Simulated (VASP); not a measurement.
OSZICAR of a VASP run on ZrO$_{2}$ (space group P4_2/nmc):

OSZICAR:
```
       N       E                     dE             d eps       ncg     rms          rms(c)
DAV:   1     0.396777265652E+03    0.39678E+03   -0.24032E+04  1680   0.143E+03
DAV:   2    -0.423695977684E+02   -0.43915E+03   -0.42874E+03  2296   0.417E+02
DAV:   3    -0.662040354832E+02   -0.23834E+02   -0.23762E+02  2400   0.946E+01
DAV:   4    -0.673896863469E+02   -0.11857E+01   -0.11849E+01  2428   0.170E+01
DAV:   5    -0.674116144162E+02   -0.21928E-01   -0.21926E-01  2116   0.238E+00    0.318E+01
DAV:   6    -0.540485785095E+02    0.13363E+02   -0.70161E+01  1988   0.536E+01    0.130E+01
DAV:   7    -0.541401715097E+02   -0.91593E-01   -0.51441E+00  2376   0.129E+01    0.639E+00
DAV:   8    -0.540925734334E+02    0.47598E-01   -0.45852E-01  2024   0.491E+00    0.147E+00
DAV:   9    -0.540936395756E+02   -0.10661E-02   -0.10991E-01  2008   0.186E+00    0.632E-01
DAV:  10    -0.540950007191E+02   -0.13611E-02   -0.34122E-02  1848   0.135E+00    0.369E-01
DAV:  11    -0.540945532257E+02    0.44749E-03   -0.79524E-03  1852   0.592E-01    0.148E-01
DAV:  12    -0.540944718342E+02    0.81392E-04   -0.59966E-04  2156   0.163E-01    0.224E-02
DAV:  13    -0.540944695758E+02    0.22583E-05   -0.73190E-05  2184   0.478E-02    0.514E-03
DAV:  14    -0.540944702843E+02   -0.70851E-06   -0.18539E-06  1368   0.871E-03
   1 F= -.54094470E+02 E0= -.54094470E+02  d E =-.589889-114
```

### Question
Which electronic solver shows in the log?

### Answer
It is blocked Davidson (ALGO = Normal, or the opening steps of other solvers). The INCAR had ALGO = Normal.

### Question
Can the final energy be trusted as converged?

### Answer
The run converged. It stopped with EDIFF = 1E-6, NELM = 100 (PBE GGA + U (Dudarev), plane waves, VASP's PBE PAW potentials (set 64)).

The structure comes from a computed database's ZrO2 entry; how it stands against other phases isn't given here. The cell was not relaxed at this level. The run is one of a series of settings (LDAU = .TRUE., LDAUJ = 0 0, LDAUL = 2 -1, LDAUTYPE = 2, LDAUU = 3.0 0 against the base run), some of them coarse on purpose.
